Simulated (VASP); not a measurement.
Calculation: PBEsol GGA, VASP's PBE PAW potentials (set 64) (plane waves; VASP).

Input for VASP

**KPOINTS**
```
K-points
0
Gamma
8 8 5
0 0 0
```

### INCAR
```
ALGO  =  Normal
EDIFF  =  1E-7
EDIFFG  =  -0.01
ENCUT  =  520
GGA  =  PS
IBRION  =  2
ISIF  =  4
ISMEAR  =  0
LASPH  =  .TRUE.
LCHARG  =  .FALSE.
LMAXMIX  =  4
LREAL  =  .FALSE.
LWAVE  =  .FALSE.
NELM  =  100
NSW  =  30
PREC  =  Accurate
SIGMA  =  0.05
SYSTEM  =  SnS2
```

POSCAR:
```
SnS2
1
    1.8609574279    -3.2232730975     0.0000000000
    1.8609574279     3.2232730975     0.0000000000
    0.0000000000     0.0000000000     6.1658746923
Sn S
1 2
Direct
  0.0000000000   0.0000000000   0.0000000000
  0.3333330000   0.6666670000   0.2436858670
  0.6666670000   0.3333330000   0.7563141330
```

POTCAR, in this order: Sn_d S (PBE.64 set). Program: vasp_std.

What VASP printed:

File OSZICAR:
```
       N       E                     dE             d eps       ncg     rms          rms(c)
DAV:   1     0.196691950367E+03    0.19669E+03   -0.12710E+04  1368   0.175E+03
DAV:   2     0.775121664419E+01   -0.18894E+03   -0.18557E+03  1490   0.401E+02
DAV:   3    -0.139378856811E+02   -0.21689E+02   -0.20783E+02  1764   0.124E+02
DAV:   4    -0.146463036693E+02   -0.70842E+00   -0.70760E+00  1690   0.236E+01
DAV:   5    -0.146659336873E+02   -0.19630E-01   -0.19628E-01  2114   0.395E+00    0.769E+00
DAV:   6    -0.142478233886E+02    0.41811E+00   -0.10259E+00  2031   0.119E+01    0.545E+00
DAV:   7    -0.142202268823E+02    0.27597E-01   -0.22941E-01  1862   0.357E+00    0.158E+00
DAV:   8    -0.142178891079E+02    0.23378E-02   -0.21558E-02  1768   0.149E+00    0.559E-01
DAV:   9    -0.142179046434E+02   -0.15536E-04   -0.17970E-03  1824   0.361E-01    0.123E-01
DAV:  10    -0.142179088229E+02   -0.41794E-05   -0.23050E-04  1929   0.104E-01    0.636E-02
DAV:  11    -0.142179358770E+02   -0.27054E-04   -0.48613E-05  1602   0.451E-02    0.183E-02
DAV:  12    -0.142179358562E+02    0.20847E-07   -0.23926E-06  1915   0.124E-02    0.128E-02
DAV:  13    -0.142179371387E+02   -0.12825E-05   -0.24214E-06  1599   0.996E-03    0.304E-03
DAV:  14    -0.142179371317E+02    0.69949E-08   -0.11338E-07  1452   0.226E-03
   1 F= -.14217937E+02 E0= -.14217937E+02  d E =-.142179E+02
       N       E                     dE             d eps       ncg     rms          rms(c)
DAV:   1    -0.142336617283E+02   -0.15725E-01   -0.15106E+00  1360   0.606E+00    0.632E-01
DAV:   2    -0.142398132717E+02   -0.61515E-02   -0.78634E-02  1733   0.206E+00    0.187E-01
DAV:   3    -0.142393120477E+02    0.50122E-03   -0.15262E-03  1792   0.355E-01    0.126E-01
DAV:   4    -0.142391389016E+02    0.17315E-03   -0.82720E-04  1755   0.248E-01    0.454E-02
DAV:   5    -0.142391405048E+02   -0.16032E-05   -0.12911E-04  1615   0.966E-02    0.288E-02
DAV:   6    -0.142391405324E+02   -0.27560E-07   -0.98076E-06  1971   0.324E-02    0.158E-02
DAV:   7    -0.142391400213E+02    0.51106E-06   -0.38576E-06  1625   0.178E-02    0.682E-03
DAV:   8    -0.142391401060E+02   -0.84690E-07   -0.67654E-07  1677   0.625E-03
   2 F= -.14239140E+02 E0= -.14239140E+02  d E =-.212030E-01
       N       E                     dE             d eps       ncg     rms          rms(c)
DAV:   1    -0.142403179109E+02   -0.11779E-02   -0.30261E+00  1360   0.860E+00    0.947E-01
DAV:   2    -0.142528639399E+02   -0.12546E-01   -0.15960E-01  1730   0.293E+00    0.267E-01
DAV:   3    -0.142518165375E+02    0.10474E-02   -0.30685E-03  1804   0.502E-01    0.181E-01
DAV:   4    -0.142514562899E+02    0.36025E-03   -0.17872E-03  1717   0.363E-01    0.646E-02
DAV:   5    -0.142514626800E+02   -0.63901E-05   -0.28792E-04  1583   0.141E-01    0.401E-02
DAV:   6    -0.142514623171E+02    0.36290E-06   -0.21083E-05  1920   0.475E-02    0.223E-02
DAV:   7    -0.142514613092E+02    0.10079E-05   -0.78518E-06  1696   0.248E-02    0.836E-03
DAV:   8    -0.142514614744E+02   -0.16515E-06   -0.13377E-06  1735   0.855E-03    0.112E-03
DAV:   9    -0.142514614340E+02    0.40354E-07   -0.34672E-07  1194   0.381E-03
   3 F= -.14251461E+02 E0= -.14251461E+02  d E =-.335243E-01
       N       E                     dE             d eps       ncg     rms          rms(c)
DAV:   1    -0.143033984711E+02   -0.51937E-01   -0.22963E+00  1363   0.107E+01    0.140E+00
DAV:   2    -0.142772949604E+02    0.26104E-01   -0.15215E-01  1597   0.384E+00    0.686E-01
DAV:   3    -0.142650121787E+02    0.12283E-01   -0.21121E-02  1683   0.123E+00    0.386E-01
DAV:   4    -0.142625881529E+02    0.24240E-02   -0.51024E-03  1771   0.840E-01    0.930E-02
DAV:   5    -0.142625233890E+02    0.64764E-04   -0.81820E-04  2086   0.291E-01    0.464E-02
DAV:   6    -0.142625372353E+02   -0.13846E-04   -0.10809E-04  1717   0.106E-01    0.162E-02
DAV:   7    -0.142625423353E+02   -0.51000E-05   -0.13556E-05  1554   0.343E-02    0.972E-03
DAV:   8    -0.142625436148E+02   -0.12795E-05   -0.13491E-06  1800   0.148E-02    0.511E-03
DAV:   9    -0.142625439502E+02   -0.33541E-06   -0.14121E-06  1474   0.816E-03    0.115E-03
DAV:  10    -0.142625439901E+02   -0.39920E-07   -0.13698E-07  1453   0.275E-03
   4 F= -.14262544E+02 E0= -.14262544E+02  d E =-.110826E-01
       N       E                     dE             d eps       ncg     rms          rms(c)
DAV:   1    -0.143207473841E+02   -0.58203E-01   -0.29977E+00  1363   0.122E+01    0.161E+00
DAV:   2    -0.142861362787E+02    0.34611E-01   -0.20146E-01  1617   0.437E+00    0.783E-01
DAV:   3    -0.142701137581E+02    0.16023E-01   -0.27553E-02  1714   0.136E+00    0.443E-01
DAV:   4    -0.142668387386E+02    0.32750E-02   -0.66980E-03  1769   0.939E-01    0.105E-01
DAV:   5    -0.142667506592E+02    0.88079E-04   -0.10499E-03  2088   0.333E-01    0.517E-02
DAV:   6    -0.142667719899E+02   -0.21331E-04   -0.14055E-04  1703   0.122E-01    0.190E-02
DAV:   7    -0.142667797383E+02   -0.77483E-05   -0.18219E-05  1586   0.392E-02    0.108E-02
DAV:   8    -0.142667819904E+02   -0.22521E-05   -0.23384E-06  1884   0.190E-02    0.588E-03
DAV:   9    -0.142667824212E+02   -0.43080E-06   -0.20611E-06  1475   0.988E-03    0.163E-03
DAV:  10    -0.142667824854E+02   -0.64197E-07   -0.23061E-07  1636   0.353E-03
   5 F= -.14266782E+02 E0= -.14266782E+02  d E =-.153211E-01
```

**OUTCAR**
```
------------------------ aborting loop because EDIFF is reached ----------------------------------------
  FORCE on cell =-STRESS in cart. coord.  units (eV):
  Direction    XX          YY          ZZ          XY          YZ          ZX
  --------------------------------------------------------------------------------------
  Total       -0.1582742     -0.1582742     -0.1972966      0.0000000      0.0000000     -0.0000000
  in kB       -3.4281700     -3.4281704     -4.2733837      0.0000000      0.0000000     -0.0000000
  external PRESSURE =      -3.7099080 kB  Pullay stress =       0.0000000 kB
  volume of cell :       73.97
      direct lattice vectors                 reciprocal lattice vectors
     1.826490745 -3.163574964 -0.000000000     0.273748992 -0.158049044 -0.000000000
     1.826490745  3.163574964  0.000000000     0.273748992  0.158049044  0.000000000
    -0.000000000 -0.000000000  6.400776015     0.000000000 -0.000000000  0.156231057
  FREE ENERGIE OF THE ION-ELECTRON SYSTEM (eV)
  ---------------------------------------------------
  free  energy   TOTEN  =       -14.2667824854 eV

  energy  without entropy=      -14.2667824854  energy(sigma->0) =      -14.26678249

 reached required accuracy - stopping structural energy minimisation
```
(Selected blocks of OUTCAR.)

### CONTCAR
```
SnS2
   1.00000000000000
     1.8264907450353463   -3.1635749644974784   -0.0000000000000000
     1.8264907450353463    3.1635749644974784    0.0000000000000000
    -0.0000000000000000   -0.0000000000000000    6.4007760148792165
  Sn              S
     1     2
Direct
     0.0000000000000000    0.0000000000000000    0.0000000000000000
     0.3333330000000032    0.6666669999999968    0.2304235038912388
     0.6666669999999968    0.3333330000000032    0.7695764961087682
```

Without a dispersion term in the relaxation, distances and binding between the weakly bound layers, chains or molecules are unreliable, and so is what depends on them.

The compound is SnS2 in the 1T layered structure. This cell is one point of a volume scan, at 1.06 of the reference volume. Symmetry was kept, so distortions that lower it aren't found.
